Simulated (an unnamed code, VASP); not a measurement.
# Cross-check of Ir2Rh (Ir-Rh-Ir stack, (100) layers) between VASP and the unnamed code

Aim: how closely do two programs agree when they are given the same cell, functional and k mesh? The structure shown is the start of the unnamed-code relaxation below; VASP solves that cell, so the two are compared at the walk's first step.

Main program and level: unnamed code; plane waves, with VASP 6.6.1 beside it; PBEsol.

### 1. The starting structure

The cell holds 3 atoms: 2 Ir and 1 Rh. Cell: a = 2.616 Å, b = 2.616 Å, c = 31.400 Å, α = 90.0°, β = 90.0°, γ = 90.0°. It derives from Ir2Rh. Vacuum lies along c.

### 2. The unnamed code: relaxation, PBEsol

The unnamed code runs on its default PAW (the set named soft_2) files.

The two programs are compared at the cell with which this relaxation starts, whose forces are those of its first step.

The input, input.yaml:

```yaml
crystal:
  lattice:
    - [2.6166075687, 0.0, 0.0]
    - [0.0, 2.6166075687, 0.0]
    - [0.0, 0.0, 31.400000096]
  atoms:
    - { symbol: Ir, position: [0.0, 0.0, 0.1754725316] }
    - { symbol: Rh, position: [0.5, 0.5, 0.2356687891] }
    - { symbol: Ir, position: [0.0, 0.0, 0.2958650466] }
  periodic: [true, true, false]
kpoints:
  mp_grid: { grid: [12, 12, 1] }
hamiltonian:
  xc: pbesol
scf:
  occupations: { method: methfessel_paxton, width: 0.2 }
output:
  forces: true
  stress: true
  eigenvalues: true
relax:
  adjacent_minimum: "off"
  f_tol: 0.001
  max_steps: 60
  cell: { stress_2d_tol: 0.002 }
```

Run with:

```console
$ dft run input.yaml --threads 4 --pin off --max-ram 8192MiB --backend cpu --events-out ev --progress --plain --runs-dir out
```

Numbers of over 12 decimals in the logs are rounded to 6 here.

Output:

```text
Engine: dft, x86_64-unknown-linux-gnu
Pseudopotentials: kind: paw
Pseudopotential: Ir, paw, valence charge 17, recommended cutoff 420 eV (normal), Ir.paw
Pseudopotential: Rh, paw, valence charge 17, recommended cutoff 420 eV (normal), Rh.paw
Functional definition: PBEsol
  exchange = pbesol_x
  correlation = pbesol_c
Crystal: 3 atoms, lattice volume = 214.984 Å³
Basis set: ecut = 420 eV, 4253 PW (Γ), exchange–correlation on 36×36×432 points (8 copies of the dense FFT grid, shifted against one another)
Bands: 31, of which v1, the nominal top of the filled ones, is band 26 counted from 1 (25 counted from 0)
Symmetry: 16 space group operations
Space group: P4/mmm (ITA 123), of the structure as read, at distance tolerance 6.0e-5 Å
k-points: 28 of 144
Non-local potential: Ir, projectors of the file, l = 0: 3, l = 1: 2, l = 2: 2, l = 3: 1
Non-local potential: Rh, projectors of the file, l = 0: 3, l = 1: 2, l = 2: 2, l = 3: 1
PAW form: soft (Blöchl's): semilocal exchange-correlation on the pseudo side does not see the compensation charge
PAW frozen core: Ir, regenerated for the run's functional, and the local potential with it (the file was generated under x = pbe(κ = 0.804, μ = 0.219515), c = pbe(β = 0.066725))
PAW frozen core: Rh, regenerated for the run's functional, and the local potential with it (the file was generated under x = pbe(κ = 0.804, μ = 0.219515), c = pbe(β = 0.066725))
PAW one-centre angular grid: Ir, 590 points (default); XC on 64 Gauss nodes
PAW one-centre angular grid: Rh, 590 points (default); XC on 64 Gauss nodes
Initial density: superposition of atomic densities (neutral atoms: chi_scale 0, normalization atom), corrected by the library's trained network
Initial wavefunctions: pseudopotential atomic-orbital guess
Functional: x = pbesol(κ = 0.804, μ = 0.123457), c = pbesol(β = 0.046)
SCF iter   1: F=—  HF=-29933.930774 eV  |F-HF|=—  |Δ(HF+E_count)|=         —  Δρ=7.67e-3  dr2=2.06e-1  ethr=1.77e-3  ⟨swp⟩=12.9  Hψ=6432  notcnv=0
preconditioner: auto → LDOS  [metal: Δε(μ)=0.025 eV  Ē_g=6.126 eV  σ=0.200 eV  W_gap=0.10  n_scr=20 (ndim 8)  ℏωp=13.2 eV  f_vac=0.750  D(μ)=4.59/eV (n_scr^D=18)  β→1.0]
SCF iter   2: F=—  HF=-29933.916454 eV  |F-HF|=—  |Δ(HF+E_count)|=   1.43e-2  S|Δr|=    0.00e0  Δρ=3.97e-3  dr2=4.31e-2  ethr=4.04e-4  ⟨swp⟩=3.6  Hψ=2251  notcnv=0  defer=6
SCF iter   3: F=—  HF=-29933.911015 eV  |F-HF|=—  |Δ(HF+E_count)|=   5.44e-3  S|Δr|=    0.00e0  Δρ=1.35e-3  dr2=8.13e-3  ethr=8.46e-5  ⟨swp⟩=3.5  Hψ=1810  notcnv=0  defer=6
SCF iter   4: F=—  HF=-29933.910982 eV  |F-HF|=—  |Δ(HF+E_count)|=   3.27e-5  S|Δr|=    0.00e0  Δρ=8.31e-4  dr2=1.75e-3  ethr=1.59e-5  ⟨swp⟩=2.9  Hψ=1576  notcnv=0  defer=6
SCF iter   5: F=—  HF=-29933.910789 eV  |F-HF|=—  |Δ(HF+E_count)|=   1.94e-4  S|Δr|=    0.00e0  Δρ=1.99e-4  dr2=3.79e-4  ethr=3.44e-6  ⟨swp⟩=3.6  Hψ=1784  notcnv=0  defer=6
SCF iter   6: F=—  HF=-29933.910777 eV  |F-HF|=—  |Δ(HF+E_count)|=   1.12e-5  S|Δr|=    0.00e0  Δρ=6.94e-5  dr2=1.49e-5  ethr=7.43e-7  ⟨swp⟩=3.5  Hψ=1618  notcnv=0  defer=6
SCF iter   7: F=—  HF=-29933.910970 eV  |F-HF|=—  |Δ(HF+E_count)|=   1.93e-4  S|Δr|=    0.00e0  Δρ=1.11e-5  dr2=2.52e-7  ethr=2.91e-8  ⟨swp⟩=3.6  Hψ=1882  notcnv=0  defer=4
iter 8 did not close the SCF: its close was put off until two iterations running show no level that it waits for move by more than its bar (scf_convergence_deferred on its scf_iter line)
SCF iter   8: F=-29933.910971 eV  HF=-29933.910971 eV  |F-HF|=2.18e-8  |Δ(HF+E_count)|=   3.80e-7  S|Δr|=    0.00e0  Δρ=2.85e-6  dr2=1.68e-8  ethr=1.96e-10  ⟨swp⟩=18.0  Hψ=6394  notcnv=0
iter 9 did not close the SCF: its close was put off until two iterations running show no level that it waits for move by more than its bar (scf_convergence_deferred on its scf_iter line)
SCF iter   9: F=-29933.910971 eV  HF=-29933.910971 eV  |F-HF|=4.01e-9  |Δ(HF+E_count)|=   2.30e-8  S|Δr|=    0.00e0  Δρ=1.14e-6  dr2=2.28e-9  ethr=3.29e-11  ⟨swp⟩=4.1  Hψ=3913  notcnv=0
SCF iter  10: F=-29933.910971 eV  HF=-29933.910971 eV  |F-HF|=1.62e-9  |Δ(HF+E_count)|=   3.18e-9  S|Δr|=    0.00e0  Δρ=3.49e-7  dr2=3.49e-10  ethr=4.48e-12  ⟨swp⟩=3.6  Hψ=3460  notcnv=0
SCF 1 converged in 10 iterations: F = -29933.910971 eV  dr2 = 3.49e-10
  greatest PAW one-centre occupation: 1.000 electrons in one spin orbital (limit 2), on the Ir atom at site 2 (counted from 0), in its partial waves of l = 0
relax step   1: F+E_penalty+E_count = -29933.91097078 eV  Δ(F+E_penalty+E_count) = +0.000e0 eV  max|allowed force component| = 3.199e-3 eV/Å  Δτ_max = 0.0000 Å  P = -0.089 N/m  Ω = 214.984 Å³  fix = [c, alpha, beta]  reactions: c +0.000 N/m  (10 SCF iters, dr2 threshold 1.00e-7 eV, accepted)
[...]
relax step   4: F+E_penalty+E_count = -29933.91100156 eV  Δ(F+E_penalty+E_count) = +1.188e-6 eV  max|allowed force component| = 5.157e-5 eV/Å  Δτ_max = 0.0001 Å  P = +0.003 N/m  Ω = 214.839 Å³  energy of the carried Pulay correction = +1.479e-5 eV  fix = [c, alpha, beta]  reactions: c +0.000 N/m  (10 SCF iters, accepted)
[...]
relax step   5: F+E_penalty+E_count = -29933.91100118 eV  Δ(F+E_penalty+E_count) = +3.783e-7 eV  max|allowed force component| = 7.696e-7 eV/Å  Δτ_max = 0.0000 Å  P = +0.000 N/m  Ω = 214.843 Å³  energy of the carried Pulay correction = +1.440e-5 eV  fix = [c, alpha, beta]  reactions: c +0.000 N/m  (5 SCF iters, dr2 threshold 1.36e-11 eV, accepted)
[...]
relax step   6: F+E_penalty+E_count = -29933.91098918 eV  Δ(F+E_penalty+E_count) = +1.200e-5 eV  max|allowed force component| = 5.358e-6 eV/Å  Δτ_max = 0.0000 Å  P = +0.000 N/m  Ω = 214.843 Å³  fix = [c, alpha, beta]  reactions: c +0.000 N/m  stress off target by 9.40e-5 N/m on what of the cell is left free  SCF on the basis re-selected at this cell (its energy is not comparable with the rows above)  (10 SCF iters)
basis re-selected at this cell: Δ(F+E_penalty+E_count) = +1.200e-5 eV, ΔP = +0.000 N/m vs the last step (what re-selecting the basis moved, of the pressure what is left beyond the Pulay correction that the steps carried, after the strain that the cell walked since its last selection, with what the two solves' SCF thresholds leave and, on support functions, any second-order correction that the steps lacked; it is no m [...]
SCF converged after 10 iterations
Stability not checked: this state was not tested for a lower state beside it, because cold or Methfessel-Paxton smearing, or corrected tetrahedra, fill the levels in a way that the test cannot read (fill_not_monotonic; see scf.lower_state_search)
Free energy (F): -29933.910989 eV
Harris-Foulkes:  -29933.910989 eV  (|F-HF|=1.16e-10)
Internal energy: -29933.906845 eV  (E = F + TS)
E sigma→0 (E₀):  -29933.909953 eV
Entropy (-TS):   -0.004144 eV (-1.381 meV/atom)
Fermi energy:    -5.606880 eV
--- Per-component energies (eV) ---
  E_band       = -1772.639643
  E_kinetic    = 1818.905445
  E_local      = -210452.710915  (includes V_loc(G=0)·N_el)
  E_nonlocal   = 510.563611
  E_hartree    = 103983.023113
  E_xc         = -750.922215
  E_vxc        = -873.757005  (∫ρ·V_xc dr)
  E_paw        = -21701.977199  (= ΣΔE_a)
  E_vpaw       = -741.687935  (= ΣTr[D̂ρ^β])
  E_aug_tail   = 0.000948  (compensation charges beyond the density's cutoff)
  E_ewald      = 96658.403598
  E_core_change = 0.806769  (= ΣΔE_core)
  E_smearing   = -0.004144  (= −TS)
  E_closure    = -0.000000  (closes the sum)
  Σ components = -29933.910989   (vs F -29933.910989, Δ=0.00e0)
--- Forces (eV/Å), atoms counted from 1 ---
  atom   1  Ir     0.00000000     0.00000000    -0.00000536
  atom   2  Rh     0.00000000    -0.00000000     0.00000000
  atom   3  Ir     0.00000000     0.00000000     0.00000536
  max |Σ_I F_I| component: 8.47e-22 eV/Å
--- 2D stress c σ (N/m, compression-positive) ---
        0.000094       0.000000       0.000000
        0.000000       0.000094       0.000000
        0.000000       0.000000       0.000000
  P = ½ c Tr σ = 0.0001 N/m
--- Band table (eV; the first three rows and the last of 28) ---
  k-point 0: bands = [... 22 lower, -6.2551, -6.1123, -6.1123, -6.0307, -4.5743, -4.5082, -4.5082, -4.2854, ... 1 higher]
  k-point 1: bands = [... 22 lower, -6.9109, -6.6761, -5.8004, -5.5588, -5.1106, -4.9478, -4.4857, -4.3214, ... 1 higher]
  k-point 2: bands = [... 22 lower, -7.2203, -6.9618, -6.4495, -5.6396, -5.4411, -4.8865, -4.3008, -4.1727, ... 1 higher]
  k-point 27: bands = [... 22 lower, -5.8308, -4.9278, -4.5688, -2.6222, -2.6195, -0.8168, -0.8168, 2.7930, ... 1 higher]
--- Relaxed structure (5 steps of the walk, 4 accepted, 1 SCFs on fresh bases) ---
  F+E_penalty+E_count = -29933.91098918 eV   max|allowed force component| = 5.358e-6 eV/Å   (the final SCF, on the basis selected at the relaxed cell)
  cell:  # Å, volume = 214.8429 Å³
    - [2.615747, 0.0, 0.0]
    - [0.0, 2.615747, 0.0]
    - [0.0, 0.0, 31.400000096]
  atoms:
    - { symbol: Ir, position: [0, 0, 0.175438] }
    - { symbol: Rh, position: [0.5, 0.5, 0.2356687891] }
    - { symbol: Ir, position: [0, 0, 0.295900] }
```

Wall time 32 s (4 threads of Intel Xeon Platinum 8259CL at 2.50GHz (Skylake/Cascade Lake), shared host); peak memory 0.66 GiB.

Reading the cycles: dr2 is the Hartree energy of the density residual (eV), the measure of convergence; HF is the Harris–Foulkes estimate of the energy, which meets the free energy F at convergence.

(Part 1 of 2 ends here.)

[Lines on the potential files, build, host, timing and source positions are cut from VASP's logs without a mark.]

[Logs are printed without paths, hosts, clocks, repeated set-up lines and the standing remarks that a program may print on its own settings, such as how far it seeks lower states.]

[Hosts, paths, dates, database ids (printed as entryN), source tags and the programs' standing remarks are cut or masked in the printed files.]

[VASP runs that did not converge can be left out without a line of their own.]
